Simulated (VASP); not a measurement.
All values below come from LDA (Ceperley-Alder, Perdew-Zunger), VASP's LDA PAW potentials (set 64) (plane waves; VASP).

Input for VASP

File KPOINTS:
```
k-points along high-symmetry lines
15
Line-mode
Reciprocal
  0.000000   0.000000   0.000000 ! GAMMA
  0.500000   0.000000   0.500000 ! X

  0.500000   0.000000   0.500000 ! X
  0.625000   0.250000   0.625000 ! U

  0.375000   0.375000   0.750000 ! K
  0.000000   0.000000   0.000000 ! GAMMA

  0.000000   0.000000   0.000000 ! GAMMA
  0.500000   0.500000   0.500000 ! L

  0.500000   0.500000   0.500000 ! L
  0.500000   0.250000   0.750000 ! W

  0.500000   0.250000   0.750000 ! W
  0.500000   0.000000   0.500000 ! X
```

File POSCAR:
```
Li2S
1
    0.0000000000     2.7827538380     2.7827538380
    2.7827538380     0.0000000000     2.7827538380
    2.7827538380     2.7827538380     0.0000000000
Li S
2 1
Direct
  0.2500000000   0.2500000000   0.2500000000
  0.7500000000   0.7500000000   0.7500000000
  0.0000000000   0.0000000000   0.0000000000
```

**INCAR**
```
! general
SYSTEM = Li2S
PREC   = Accurate
ENCUT  = 520
LREAL  = .FALSE.
LASPH  = .TRUE.
ICHARG = 11

! electronic loop
EDIFF  = 1E-7
NELM   = 100
ALGO   = Normal

! smearing
ISMEAR = 0
SIGMA  = 0.05

! output
LWAVE  = .FALSE.
LCHARG = .FALSE.
LORBIT = 11
```

POTCAR, in this order: Li_sv S (LDA.64 set). Program: vasp_std. Read from the step before: CHGCAR.

Output of the run:

### OUTCAR
```
 ion  position               nearest neighbor table
   1  0.250  0.250  0.250-   3 2.41   3 2.41   3 2.41   3 2.41
   2  0.750  0.750  0.750-   3 2.41   3 2.41   3 2.41   3 2.41
   3  0.000  0.000  0.000-   1 2.41   2 2.41   2 2.41   2 2.41   2 2.41   1 2.41   1 2.41   1 2.41
  LATTYP: Found a face centered cubic cell.
 ALAT       =     5.5655076760
 Subroutine PRICEL returns:
 Original cell was already a primitive cell.
 Subroutine GETGRP returns: Found 48 space group operations
The static configuration has the point symmetry O_h .
The dynamic configuration has the point symmetry O_h .
 Subroutine INISYM returns: Found 48 space group operations
   k-points           NKPTS =     90   k-points in BZ     NKDIM =     90   number of bands    NBANDS=     10
   number of dos      NEDOS =    301   number of ions     NIONS =      3
   total plane-waves  NPLWV =  27000
   dimension x,y,z NGX =    30 NGY =   30 NGZ =   30
   dimension x,y,z NGXF=    60 NGYF=   60 NGZF=   60
   ions per type =               2   1
   PREC   = accura    normal or accurate (medium, high low for compatibility)
   ISTART =      0    job   : 0-new  1-cont  2-samecut
   ICHARG =     11    charge: 1-file 2-atom 10-const
   ISPIN  =      1    spin polarized calculation?
   LNONCOLLINEAR =      F non collinear calculations
   LSORBIT =      F    spin-orbit coupling
   INIWAV =      1    electr: 0-lowe 1-rand  2-diag
   ENCUT  =  520.0 eV  38.22 Ry    6.18 a.u.   7.32  7.32  7.32*2*pi/ulx,y,z
   NELM   =    100;   NELMIN=  2; NELMDL= -5     # of ELM steps
   EDIFF  = 0.1E-06   stopping-criterion for ELM
   LREAL  =      F    real-space projection
   NLSPLINE    = F    spline interpolate recip. space projectors
   LMAXMIX     =    2 max onsite mixed and CHGCAR
   VOSKOWN=      0    Vosko Wilk Nusair interpolation
   EDIFFG = 0.1E-05   stopping-criterion for IOM
   NSW    =      0    number of steps for IOM
   NBLOCK =      1;   KBLOCK =      1    inner block; outer block
   IBRION =     -1    ionic relax: 0-MD 1-quasi-New 2-CG
   NFREE  =      0    steps in history (QN), initial steepest desc. (CG)
   ISIF   =      2    stress and relaxation
   ISYM   =      2    0-nonsym 1-usesym 2-fastsym
   TEIN   =    0.0    initial temperature
   TEBEG  =    0.0;   TEEND  =   0.0 temperature during run
   SMASS  =  -3.00    Nose mass-parameter (am)
   PSTRESS=    0.0 pullay stress
   NELECT =      12.0000    total number of electrons
   EFERMI =   0.00;   METHOD = LEGACY
   ISMEAR =     0;   SIGMA  =   0.05  broadening in eV -4-tet -1-fermi 0-gaus
   IALGO  =     38    algorithm
   LDIAG  =      T    sub-space diagonalisation (order eigenvalues)
   IMIX   =      4    mixing-type and parameters
     AMIX     =   0.40;   BMIX     =  1.00
     AMIX_MAG =   1.60;   BMIX_MAG =  1.00
     AMIN     =   0.10
   GGA     = CA    functional components
   VOSKOWN =     0    Vosko Wilk Nusair interpolation
   LHFCALC =     F    Hartree Fock is set to
   LHFONE  =     F    Hartree Fock one center treatment
   AEXX    =    0.0000 exact exchange contribution
   IVDW    =     0    specifies the selected vdW correction
   LEPSILON=     F    determine dielectric tensor
   LRPA    =     F    only Hartree local field effects (RPA)
  energy-cutoff  :      520.00
  volume of cell :       43.10
      direct lattice vectors                 reciprocal lattice vectors
     0.000000000  2.782753838  2.782753838    -0.179678128  0.179678128  0.179678128
     2.782753838  0.000000000  2.782753838     0.179678128 -0.179678128  0.179678128
     2.782753838  2.782753838  0.000000000     0.179678128  0.179678128 -0.179678128
 k-point     1 :   0.0000 0.0000 0.0000  plane waves:    1211
 k-point     2 :   0.0357 0.0000 0.0357  plane waves:    1179
 k-point     3 :   0.0714 0.0000 0.0714  plane waves:    1183
 k-point     4 :   0.1071 0.0000 0.1071  plane waves:    1171
 k-point     5 :   0.1429 0.0000 0.1429  plane waves:    1171
 k-point     6 :   0.1786 0.0000 0.1786  plane waves:    1170
 k-point     7 :   0.2143 0.0000 0.2143  plane waves:    1170
 k-point     8 :   0.2500 0.0000 0.2500  plane waves:    1174
 k-point     9 :   0.2857 0.0000 0.2857  plane waves:    1158
...
```

File OSZICAR:
```
       N       E                     dE             d eps       ncg     rms          rms(c)
DAV:   1     0.385448786153E+02    0.38545E+02   -0.58318E+03  1800   0.117E+03
DAV:   2    -0.691468856422E+01   -0.45460E+02   -0.43059E+02  2326   0.196E+02
DAV:   3    -0.121155020464E+02   -0.52008E+01   -0.51843E+01  3076   0.549E+01
DAV:   4    -0.123428781415E+02   -0.22738E+00   -0.22723E+00  2616   0.120E+01
DAV:   5    -0.123473187706E+02   -0.44406E-02   -0.44403E-02  2744   0.162E+00
DAV:   6    -0.123473967142E+02   -0.77944E-04   -0.77942E-04  2762   0.175E-01
DAV:   7    -0.123473981482E+02   -0.14340E-05   -0.14340E-05  2798   0.193E-02
DAV:   8    -0.123473981804E+02   -0.32249E-07   -0.32247E-07  2728   0.233E-03
   1 F= -.12347398E+02 E0= -.12347398E+02  d E =-.131259E-12
```

OUTCAR:
```
 val. band max:        1.8434672086   @ k =   0.0000   0.0000   0.0000

 cond. band min:       4.9575447799   @ k =   0.5000   0.0000   0.5000



 k-point     1 :       0.0000    0.0000    0.0000
  band No.  band energies     occupation
      1     -41.2516      2.00000
      2     -41.1882      2.00000
      3      -9.3218      2.00000
      4       1.8435      2.00000
      5       1.8435      2.00000
      6       1.8435      2.00000
      7       6.2840      0.00000
      8       7.8778      0.00000
      9       7.8778      0.00000
     10       7.8778      0.00000

 k-point     2 :       0.0357    0.0000    0.0357
  band No.  band energies     occupation
      1     -41.2513      2.00000
      2     -41.1883      2.00000
      3      -9.3148      2.00000
      4       1.7919      2.00000
      5       1.8146      2.00000
      6       1.8146      2.00000
      7       6.3440      0.00000
      8       7.8910      0.00000
      9       7.9267      0.00000
     10       7.9267      0.00000

 k-point     3 :       0.0714    0.0000    0.0714
  band No.  band energies     occupation
      1     -41.2505      2.00000
      2     -41.1890      2.00000
      3      -9.2938      2.00000
      4       1.6481      2.00000
      5       1.7315      2.00000
      6       1.7315      2.00000
      7       6.5055      0.00000
      8       7.9298      0.00000
      9       8.0695      0.00000
     10       8.0695      0.00000

 k-point     4 :       0.1071    0.0000    0.1071
  band No.  band energies     occupation
      1     -41.2490      2.00000
      2     -41.1901      2.00000
      3      -9.2597      2.00000
      4       1.4381      2.00000
      5       1.6042      2.00000
      6       1.6042      2.00000
      7       6.7168      0.00000
      8       7.9929      0.00000
      9       8.2963      0.00000
     10       8.2963      0.00000

 k-point     5 :       0.1429    0.0000    0.1429
  band No.  band energies     occupation
...
```

The density is held fixed in this step, so its total energy and stress have no physical meaning.

The compound is Li2S in the antifluorite structure. It was relaxed first, which changed the volume by -8 %.
